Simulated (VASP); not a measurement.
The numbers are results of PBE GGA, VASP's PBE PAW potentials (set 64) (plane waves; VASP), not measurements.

A VASP calculation is set up with these files.

### INCAR
```
ALGO  =  Normal
EDIFF  =  1E-6
ENCUT  =  400
GGA  =  PE
ISIF  =  2
ISMEAR  =  1
LASPH  =  .TRUE.
LCHARG  =  .FALSE.
LMAXMIX  =  4
LREAL  =  .FALSE.
LWAVE  =  .FALSE.
NELM  =  100
PREC  =  Accurate
SIGMA  =  0.1
SYSTEM  =  Rh
```

**POSCAR**
```
Rh
1.0
  0.0000000000   1.9285270000   1.8847810000
  1.8717380000   0.0000000000   1.8847810000
  1.8717380000   1.9285270000   0.0000000000
Rh
1
Cartesian
  0.0000000000   0.0000000000   0.0000000000
```

**KPOINTS**
```
Automatic
0
G
11 11 11
0 0 0
```

POTCAR, in this order: Rh_pv (PBE.64 set). Program: vasp_std.

Output

**OUTCAR**
```
 ion  position               nearest neighbor table
   1  0.000  0.000  0.000-
  LATTYP: Found a face centered orthorhombic cell.
 ALAT       =     3.7434760000
 B/A-ratio  =     1.0069683898
 C/A-ratio  =     1.0303402506
 Subroutine PRICEL returns:
 Original cell was already a primitive cell.
 Subroutine GETGRP returns: Found  8 space group operations
The static configuration has the point symmetry D_2h.
The dynamic configuration has the point symmetry D_2h.
 Subroutine INISYM returns: Found  8 space group operations
 Subroutine IBZKPT returns following result:
 Found    216 irreducible k-points:

 Following reciprocal coordinates:
            Coordinates               Weight
  0.000000  0.000000  0.000000      1.000000
  0.090909  0.000000  0.000000      8.000000
  0.181818  0.000000  0.000000      8.000000
  0.272727  0.000000  0.000000      8.000000
  0.363636  0.000000  0.000000      8.000000
  0.454545  0.000000  0.000000      8.000000
  0.090909  0.090909  0.000000      2.000000
  0.181818  0.090909  0.000000      8.000000
  0.272727  0.090909  0.000000      8.000000
  0.363636  0.090909  0.000000      8.000000
  0.454545  0.090909  0.000000      8.000000
 -0.454545  0.090909 -0.000000      8.000000
 -0.363636  0.090909 -0.000000      8.000000
 -0.272727  0.090909 -0.000000      8.000000
 -0.181818  0.090909 -0.000000      8.000000
 -0.090909  0.090909 -0.000000      4.000000
  0.181818  0.181818  0.000000      2.000000
  0.272727  0.181818  0.000000      8.000000
  0.363636  0.181818  0.000000      8.000000
  0.454545  0.181818  0.000000      8.000000
 -0.454545  0.181818 -0.000000      8.000000
 -0.363636  0.181818 -0.000000      8.000000
 -0.272727  0.181818 -0.000000      8.000000
 -0.181818  0.181818 -0.000000      4.000000
  0.272727  0.272727  0.000000      2.000000
  0.363636  0.272727  0.000000      8.000000
  0.454545  0.272727  0.000000      8.000000
 -0.454545  0.272727  0.000000      8.000000
 -0.363636  0.272727  0.000000      8.000000
 -0.272727  0.272727 -0.000000      4.000000
  0.363636  0.363636  0.000000      2.000000
  0.454545  0.363636  0.000000      8.000000
 -0.454545  0.363636 -0.000000      8.000000
 -0.363636  0.363636 -0.000000      4.000000
  0.454545  0.454545  0.000000      2.000000
 -0.454545  0.454545 -0.000000      4.000000
  0.090909  0.000000  0.090909      2.000000
  0.181818  0.000000  0.090909      8.000000
  0.272727  0.000000  0.090909      8.000000
  0.363636  0.000000  0.090909      8.000000
   k-points           NKPTS =    216   k-points in BZ     NKDIM =    216   number of bands    NBANDS=     11
   number of dos      NEDOS =    301   number of ions     NIONS =      1
   total plane-waves  NPLWV =   5832
   dimension x,y,z NGX =    18 NGY =   18 NGZ =   18
   dimension x,y,z NGXF=    36 NGYF=   36 NGZF=   36
   ions per type =               1
   PREC   = accura    normal or accurate (medium, high low for compatibility)
   ISTART =      0    job   : 0-new  1-cont  2-samecut
   ICHARG =      2    charge: 1-file 2-atom 10-const
   ISPIN  =      1    spin polarized calculation?
   LNONCOLLINEAR =      F non collinear calculations
   LSORBIT =      F    spin-orbit coupling
   INIWAV =      1    electr: 0-lowe 1-rand  2-diag
   ENCUT  =  400.0 eV  29.40 Ry    5.42 a.u.   4.40  4.33  4.38*2*pi/ulx,y,z
   NELM   =    100;   NELMIN=  2; NELMDL= -5     # of ELM steps
   EDIFF  = 0.1E-05   stopping-criterion for ELM
   LREAL  =      F    real-space projection
   NLSPLINE    = F    spline interpolate recip. space projectors
...
```

File OSZICAR:
```
       N       E                     dE             d eps       ncg     rms          rms(c)
DAV:   1     0.959889466069E+02    0.95989E+02   -0.82231E+03  4809   0.121E+03
DAV:   2    -0.649045863852E+01   -0.10248E+03   -0.98043E+02  4929   0.346E+02
DAV:   3    -0.770817617722E+01   -0.12177E+01   -0.12123E+01  5469   0.433E+01
DAV:   4    -0.771537105121E+01   -0.71949E-02   -0.71939E-02  5207   0.344E+00
DAV:   5    -0.771547980115E+01   -0.10875E-03   -0.10875E-03  5409   0.389E-01    0.105E+01
DAV:   6    -0.724884109332E+01    0.46664E+00   -0.11188E+00  4950   0.155E+01    0.376E+00
DAV:   7    -0.723297931017E+01    0.15862E-01   -0.17592E-02  5400   0.168E+00    0.181E+00
DAV:   8    -0.722943272392E+01    0.35466E-02   -0.26698E-03  4962   0.823E-01    0.161E-01
DAV:   9    -0.722935740308E+01    0.75321E-04   -0.43382E-05  5499   0.101E-01    0.229E-02
DAV:  10    -0.722936119108E+01   -0.37880E-05   -0.25674E-06  4882   0.235E-02    0.175E-03
DAV:  11    -0.722936120651E+01   -0.15430E-07   -0.10373E-07  2736   0.453E-03
   1 F= -.72293612E+01 E0= -.72287603E+01  d E =-.180274E-02
```

### OUTCAR
```
------------------------ aborting loop because EDIFF is reached ----------------------------------------
  FORCE on cell =-STRESS in cart. coord.  units (eV):
  Direction    XX          YY          ZZ          XY          YZ          ZX
  --------------------------------------------------------------------------------------
  Total        0.9188290      0.3273229      0.7852768      0.0000000      0.0000000      0.0000000
  in kB      108.1891255     38.5412057     92.4637873      0.0000000      0.0000000      0.0000000
  external PRESSURE =      79.7313728 kB  Pullay stress =       0.0000000 kB
  volume of cell :       13.61
      direct lattice vectors                 reciprocal lattice vectors
     0.000000000  1.928527000  1.884781000    -0.267131404  0.259265232  0.265282810
     1.871738000  0.000000000  1.884781000     0.267131404 -0.259265232  0.265282810
     1.871738000  1.928527000  0.000000000     0.267131404  0.259265232 -0.265282810
 POSITION                                       TOTAL-FORCE (eV/Angst)
 -----------------------------------------------------------------------------------
      0.00000      0.00000      0.00000         0.000000      0.000000     -0.000000
 -----------------------------------------------------------------------------------
    total drift:                                0.000000     -0.000000      0.000000
  FREE ENERGIE OF THE ION-ELECTRON SYSTEM (eV)
  ---------------------------------------------------
  free  energy   TOTEN  =        -7.2293612065 eV

  energy  without entropy=       -7.2275584624  energy(sigma->0) =       -7.22876029
```
(Selected blocks of OUTCAR.)

The crystal is fcc Rh with its lattice strained to face-centred orthorhombic (Fmmm), so the three normal stresses differ. The cell was not relaxed at this level. The run is one of a series of settings (KPOINTS 11×11×11 Γ-centred mesh against the base run), some of them coarse on purpose.
